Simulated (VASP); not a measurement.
Method: PBE GGA, VASP's PBE PAW potentials (set 64) (plane waves; VASP).

The input files of a VASP run:

File POSCAR:
```
SrO(110) slab
1
    3.6806099522     0.0000000000     0.0000000000
    0.0000000000     5.2051684992     0.0000000000
    0.0000000000     0.0000000000    26.1731336332
Sr O
6 6
Direct
  0.0000000000   0.0000000000   0.3270159995
  0.5000000000   0.5000000000   0.3910752267
  0.0000000000   0.0000000000   0.4658547713
  0.5000000000   0.5000000000   0.5341452287
  0.0000000000   0.0000000000   0.6089247733
  0.5000000000   0.5000000000   0.6729840005
  0.5000000000   0.0000000000   0.3875582717
  0.0000000000   0.5000000000   0.3315921167
  0.5000000000   0.0000000000   0.5309326605
  0.0000000000   0.5000000000   0.4690673395
  0.5000000000   0.0000000000   0.6684078833
  0.0000000000   0.5000000000   0.6124417283
```

File KPOINTS:
```
Automatic mesh
0
Gamma
6 4 1
0 0 0
```

**INCAR**
```
SYSTEM  =  SrO(110) slab
PREC  =  Normal; ENCUT  =  450; LREAL  =  .False.
LASPH  =  .True.
EDIFF  =  1E-6; NELM  =  100; NELMIN  =  4
ALGO  =  Normal; LMAXMIX  =  4
ISMEAR  =  0; SIGMA  =  0.05
GGA  =  PE
LWAVE  =  .False.; LCHARG  =  .False.; LORBIT  =  11
LVHAR  =  .True.
DIPOL  =  0.5 0.5 0.5
LDIPOL  =  .True.; IDIPOL  =  3
```

POTCAR, in this order: Sr_sv O (PBE.64 set). Program: vasp_std. Read from the step before: WAVECAR.

The run wrote:

OSZICAR:
```
       N       E                     dE             d eps       ncg     rms          rms(c)
DAV:   1    -0.696682901349E+02   -0.69668E+02   -0.25158E-05  1629   0.337E-02    0.910E-03
DAV:   2    -0.696682891493E+02    0.98553E-06   -0.70053E-06  1623   0.127E-02    0.514E-03
DAV:   3    -0.696682882857E+02    0.86360E-06   -0.37428E-06  1271   0.119E-02    0.240E-03
DAV:   4    -0.696682881733E+02    0.11248E-06   -0.83063E-07   991   0.430E-03
   1 F= -.69668288E+02 E0= -.69668288E+02  d E =-.384276E-18
```

### OUTCAR
```
------------------------ aborting loop because EDIFF is reached ----------------------------------------
  FORCE on cell =-STRESS in cart. coord.  units (eV):
  Direction    XX          YY          ZZ          XY          YZ          ZX
  --------------------------------------------------------------------------------------
  Total        3.7640223     -8.1007029     -1.4620543      0.0000000      0.0000000      0.0000000
  in kB       12.0268655    -25.8834984     -4.6715799      0.0000000      0.0000000      0.0000000
  external PRESSURE =      -6.1760709 kB  Pullay stress =       0.0000000 kB
  volume of cell :      501.43
      direct lattice vectors                 reciprocal lattice vectors
     3.680609952  0.000000000  0.000000000     0.271694098  0.000000000  0.000000000
     0.000000000  5.205168499  0.000000000     0.000000000  0.192116739  0.000000000
     0.000000000  0.000000000 26.173133633     0.000000000  0.000000000  0.038207118
 POSITION                                       TOTAL-FORCE (eV/Angst)
 -----------------------------------------------------------------------------------
      0.00000      0.00000      8.55903         0.000000      0.000000      0.013442
      1.84030      2.60258     10.23566         0.000000      0.000000      0.017075
      0.00000      0.00000     12.19288         0.000000      0.000000      0.000579
      1.84030      2.60258     13.98025         0.000000      0.000000     -0.000579
      0.00000      0.00000     15.93747         0.000000      0.000000     -0.017075
      1.84030      2.60258     17.61410         0.000000      0.000000     -0.013442
      1.84030      0.00000     10.14361         0.000000      0.000000      0.013616
      0.00000      2.60258      8.67880         0.000000      0.000000      0.015889
      1.84030      0.00000     13.89617         0.000000      0.000000      0.009969
      0.00000      2.60258     12.27696         0.000000      0.000000     -0.009969
      1.84030      0.00000     17.49433         0.000000      0.000000     -0.015889
      0.00000      2.60258     16.02952         0.000000      0.000000     -0.013616
 -----------------------------------------------------------------------------------
    total drift:                                0.000000      0.000000     -0.000000
  FREE ENERGIE OF THE ION-ELECTRON SYSTEM (eV)
  ---------------------------------------------------
  free  energy   TOTEN  =       -69.6682881733 eV

  energy  without entropy=      -69.6682881733  energy(sigma->0) =      -69.66828817

 total charge

# of ion       s       p       d       tot
------------------------------------------
    1        2.017   5.767   0.267   8.052
    2        2.018   5.807   0.274   8.099
    3        2.014   5.799   0.245   8.058
    4        2.014   5.799   0.245   8.058
    5        2.018   5.807   0.274   8.099
    6        2.017   5.767   0.267   8.052
    7        1.563   3.419   0.000   4.982
    8        1.567   3.382   0.000   4.948
    9        1.562   3.408   0.000   4.970
   10        1.562   3.408   0.000   4.970
   11        1.567   3.382   0.000   4.948
   12        1.563   3.419   0.000   4.982
--------------------------------------------------
tot         21.481  55.161   1.573  78.216
```
(Selected blocks of OUTCAR.)

At this cut-off the stress carries a Pulay error, which pulls relaxed volumes low.

The cell is a thin slab with vacuum, built from SrO (rock salt): (110) face.
